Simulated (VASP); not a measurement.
# Mn3GaC (P1) in VASP: single point with r2SCAN

Aim: the single point of Mn3GaC with r2SCAN.

All numbers are computed with VASP 6.6.1; they aren't measurements. Logs are shortened: lines on timing, memory, paths and dates and some standing lists are left out, and cuts for length are marked.

**1. The cell of the first run**

The typed cell holds 5 atoms: a = 3.771 Å, b = 3.927 Å, c = 3.970 Å, α = 92.04°, β = 87.43°, γ = 89.57°.

**2. Single point, r2SCAN**

Input file POSCAR:

```
Mn3GaC
1.0
    3.7700580000      0.0153650000      0.0869070000
    0.0153650000      3.9265330000     -0.0703640000
    0.0869070000     -0.0703640000      3.9686310000
Ga Mn C
1 3 1
Direct
    0.9912080000      0.9851250000      0.9646170000
    0.0191620000      0.4417240000      0.4912530000
    0.5242840000      0.0039190000      0.4858130000
    0.5188230000      0.4411080000      0.0104560000
    0.4962670000      0.5255870000      0.4736170000
```

Input file INCAR.step1:

```
SYSTEM = Mn3GaC
  ALGO = Normal
  EDIFF = 1E-4
  ENCUT = 520
  GGA = PE
  ISMEAR = -1
  LASPH = .TRUE.
  LCHARG = .FALSE.
  LREAL = .FALSE.
  LWAVE = .TRUE.
  NBANDS = 36
  NELM = 60
  PREC = Accurate
  SIGMA = 0.1
```

Input file INCAR.step2:

```
SYSTEM = Mn3GaC
  ALGO = Normal
  EDIFF = 1E-7
  ENCUT = 520
  ISIF = 2
  ISMEAR = -1
  ISTART = 1
  LASPH = .TRUE.
  LCHARG = .FALSE.
  LMIXTAU = .TRUE.
  LREAL = .FALSE.
  LWAVE = .FALSE.
  METAGGA = R2SCAN
  NBANDS = 36
  NELM = 60
  PREC = Accurate
  SIGMA = 0.1
```

Input file KPOINTS:

```
Automatic mesh
0
Gamma
  5 5 5
  0.5 0.5 0
```

Potentials or basis: VASP PAW PBE potentials, release 64 (Ga_d, Mn_pv, C).

The run is started by

```bash
> cat potpaw_PBE.64/Ga_d/POTCAR potpaw_PBE.64/Mn_pv/POTCAR potpaw_PBE.64/C/POTCAR > POTCAR
> cp INCAR.step1 INCAR
> mpirun -np 1 vasp_std > vasp.out
> cp INCAR.step2 INCAR
> mpirun -np 1 vasp_std > vasp.out
```

OUTCAR:

```text
SYSTEM = Mn3GaC
   EDIFF = 1E-7
   ENCUT = 520
   ISIF = 2
   ISMEAR = -1
   ISTART = 1
   LASPH = .TRUE.
   LREAL = .FALSE.
   METAGGA = R2SCAN
   NELM = 60
   PREC = Accurate

 ion  position               nearest neighbor table
   1  0.991  0.985  0.965-   4 2.51   2 2.64   3 2.65   3 2.65   4 2.69   3 2.71   2 2.71   2 2.79
                             4 2.80   4 2.92   3 2.95   2 3.04
   2  0.019  0.442  0.491-   5 1.83   5 2.00   3 2.55   3 2.56   4 2.62   1 2.64   1 2.71   4 2.73
                             4 2.74   1 2.79   4 2.85   3 2.88   3 2.93   1 3.04
   3  0.524  0.004  0.486-   5 1.88   5 2.05   2 2.55   2 2.56   4 2.60   1 2.65   4 2.65   1 2.65
                             1 2.71   4 2.86   2 2.88   2 2.93   1 2.95   4 3.09
   4  0.519  0.441  0.010-   5 1.85   5 2.17   1 2.51   3 2.60   2 2.62   3 2.65   1 2.69   2 2.73
                             2 2.74   1 2.80   2 2.85   3 2.86   1 2.92   3 3.09
   5  0.496  0.526  0.474-   2 1.83   4 1.85   3 1.88   2 2.00   3 2.05   4 2.17

  LATTYP: Found a triclinic cell.
 ALAT       =     3.7710908545
 B/A-ratio  =     1.4383084822
 C/A-ratio  =     1.7958714701
 COS(alpha) =     0.0006517977
 COS(beta)  =     0.5875151469
 COS(gamma) =     0.6897785490

  Lattice vectors:

 A1 = (  -3.7700580000,  -0.0153650000,  -0.0869070000)
 A2 = (  -3.7546930000,   3.9111680000,  -0.1572710000)
 A3 = (  -3.8723300000,  -3.8715340000,  -3.9851740000)

Analysis of symmetry for initial positions (statically):
=====================================================================
 Subroutine PRICEL returns:
 Original cell was already a primitive cell.

 Routine SETGRP: Setting up the symmetry group for a
 triclinic supercell.

 Subroutine GETGRP returns: Found  1 space group operations
 (whereof  1 operations were pure point group operations)
 out of a pool of  2 trial point group operations.

The static configuration has the point symmetry C_1 .

Analysis of symmetry for dynamics (positions and initial velocities):
=====================================================================
 Subroutine PRICEL returns:
 Original cell was already a primitive cell.

 Routine SETGRP: Setting up the symmetry group for a
 triclinic supercell.

 Subroutine GETGRP returns: Found  1 space group operations
 (whereof  1 operations were pure point group operations)
 out of a pool of  2 trial point group operations.

The dynamic configuration has the point symmetry C_1 .

[... 103 lines left out ...]
   NELM   =     60;   NELMIN=  2; NELMDL=  0     # of ELM steps
   EDIFF  = 0.1E-06   stopping-criterion for ELM
   LREAL  =      F    real-space projection
   EDIFFG = 0.1E-05   stopping-criterion for IOM
   NSW    =      0    number of steps for IOM
   IBRION =     -1    ionic relax: 0-MD 1-quasi-New 2-CG
   NFREE  =      0    steps in history (QN), initial steepest desc. (CG)
   ISIF   =      2    stress and relaxation
   ISYM   =      2    0-nonsym 1-usesym 2-fastsym
   POTIM  = 0.5000    time-step for ionic-motion
   TEBEG  =    0.0;   TEEND  =   0.0 temperature during run
   PSTRESS=    0.0 pullay stress
   NELECT =      56.0000    total number of electrons
   NUPDOWN=      -1.0000    fix difference up-down
   EMIN   =  10.00;   EMAX   =-10.00  energy-range for DOS
   EFERMI =   0.00;   METHOD = LEGACY
   ISMEAR =    -1;   SIGMA  =   0.10  broadening in eV -4-tet -1-fermi 0-gaus
   EFERMI_NEDOS =   21; number of points for ismear=-14 and -15
   IALGO  =     38    algorithm
   IMIX   =      4    mixing-type and parameters
     AMIX     =   0.40;   BMIX     =  1.00
     AMIX_MAG =   1.60;   BMIX_MAG =  1.00
  volume/ion in A,a.u.               =      11.74        79.22
  Fermi-wavevector in a.u.,A,eV,Ry     =   1.611610  3.045502 35.338251  2.597288
  Thomas-Fermi vector in A             =   2.706973
   LORBIT       =      0    0 simple, 1 ext, 2 COOP (PROOUT), +10 PAW based schemes
   METAGGA = R2SCAN    functional components
   LHFCALC =     F    Hartree Fock is set to
   AEXX    =    0.0000 exact exchange contribution
   IVDW    =     0    specifies the selected vdW correction
   LEPSILON=     F    determine dielectric tensor
   LRPA    =     F    only Hartree local field effects (RPA)
 non-spin polarized calculation
  energy-cutoff  :      520.00
  volume of cell :       58.70
 maximum number of plane-waves:      1598
   NGX = 15   NGY = 15   NGZ = 15

 number of electron      56.0000015 magnetization

 Free energy of the ion-electron system (eV)
  ---------------------------------------------------
  ext. energy  EPLUGINS =         0.00000000
  ---------------------------------------------------
  free energy    TOTEN  =       -63.76830873 eV

  energy without entropy =      -63.51066535  energy(sigma->0) =      -63.63948704

 E-fermi :   8.2536     XC(G=0): -14.0124

 val. band max:        8.2531487962   @ k =   0.1000   0.1000   0.2000
 cond. band min:       8.2563148383   @ k =   0.1000   0.5000   0.2000
 fundamental gap:      0.0031660421
 Fermi energy:         8.2536035661

 k-point     1 :       0.1000    0.1000   -0.0000
  band No.  band energies     occupation
      1     -41.7285      2.00000
      2     -41.7015      2.00000
      3     -41.6550      2.00000
      4     -41.5151      2.00000
      5     -41.4864      2.00000
      6     -41.4500      2.00000
[... 925 lines left out ...]
     35      12.1954      0.00000
     36      13.3729      0.00000

 [... further k-points ...]

------------------------ aborting loop because EDIFF is reached ----------------------------------------

  FORCE on cell =-STRESS in cart. coord.  units (eV):
  Direction    XX          YY          ZZ          XY          YZ          ZX
  --------------------------------------------------------------------------------------
  -------------------------------------------------------------------------------------
  Total       -3.8711368     -7.0180737     -7.6203484     -0.2100468      0.4476286     -1.0081532
  in kB     -105.6615042   -191.5561911   -207.9950965     -5.7331646     12.2178854    -27.5172363
  external PRESSURE =    -168.4042640 kB  Pullay stress =       0.0000000 kB

 VOLUME and BASIS-vectors are now :
 -----------------------------------------------------------------------------
  energy-cutoff  :      520.00
  volume of cell :       58.70
      direct lattice vectors                 reciprocal lattice vectors
     3.770058000  0.015365000  0.086907000     0.265387002 -0.001142999 -0.005831838
     0.015365000  3.926533000 -0.070364000    -0.001142999  0.254763466  0.004541997
     0.086907000 -0.070364000  3.968631000    -0.005831838  0.004541997  0.252184297

 POSITION                                       TOTAL-FORCE (eV/Angst)
 -----------------------------------------------------------------------------------
      3.83588      3.81548      3.84503         0.454425     -0.337338      0.208528
      0.12172      1.70017      1.92019        -1.277761      0.366037      0.026648
      2.01886     -0.01074      1.97330        -0.202098      0.159346     -0.022264
      1.96368      1.73926      0.05555        -0.253950      0.788521     -1.342629
      1.92019      2.03803      1.88576         1.279384     -0.976565      1.129717
 -----------------------------------------------------------------------------------
    total drift:                                0.008072     -0.014114     -0.007630

  FREE ENERGIE OF THE ION-ELECTRON SYSTEM (eV)
  ---------------------------------------------------
  free  energy   TOTEN  =       -63.7683087276 eV

  energy  without entropy=      -63.5106653541  energy(sigma->0) =      -63.63948704
```

OUTCAR.step1:

```text
SYSTEM = Mn3GaC
   EDIFF = 1E-4
   ENCUT = 520
   GGA = PE
   ISMEAR = -1
   LASPH = .TRUE.
[... 1176 lines left out ...]
      2.01886     -0.01074      1.97330        -0.220474      0.168414     -0.054742
      1.96368      1.73926      0.05555        -0.272087      0.823756     -1.492650
      1.92019      2.03803      1.88576         1.325439     -0.968997      1.303937
 -----------------------------------------------------------------------------------
    total drift:                                0.000102      0.005900      0.001068

  FREE ENERGIE OF THE ION-ELECTRON SYSTEM (eV)
  ---------------------------------------------------
  free  energy   TOTEN  =       -38.6137545867 eV

  energy  without entropy=      -38.3262227865  energy(sigma->0) =      -38.46998869
```

It took 16 min on 1 thread of Intel Xeon 8259CL, shared host; peak memory 0.26 GiB.

What came out:

| Quantity | Value |
| --- | --- |
| Free energy | -63.7683 eV |
| Pressure | -16.8 GPa |
| Largest force | 1.966 eV/Å |
| Band gap on the k mesh | zero (bands 28 and 29 overlap by 0.14 eV) |

Forces on the atoms (eV/Å):
```
Ga   0.454 -0.337  0.209
Mn  -1.278  0.366  0.027
Mn  -0.202  0.159 -0.022
Mn  -0.254  0.789 -1.343
C    1.279 -0.977  1.130
```

Levels at points of the mesh, in eV from the Fermi level:
```csv
k point,band 24,band 25,band 26,band 27,band 28,band 29,band 30,band 31,band 32,band 33
"(0.50, 0.50, 0.00)",-1.28,-1.18,-1.04,-0.37,-0.15,0.19,0.34,0.45,1.36,1.53
```

Caveat: the cell stands under tension; the PAW data sets were made with another functional, which shifts forces and pressure a little; the run has no spin polarisation. Spin polarisation is off, so any magnetic state and its effect on volume and gap are missing.
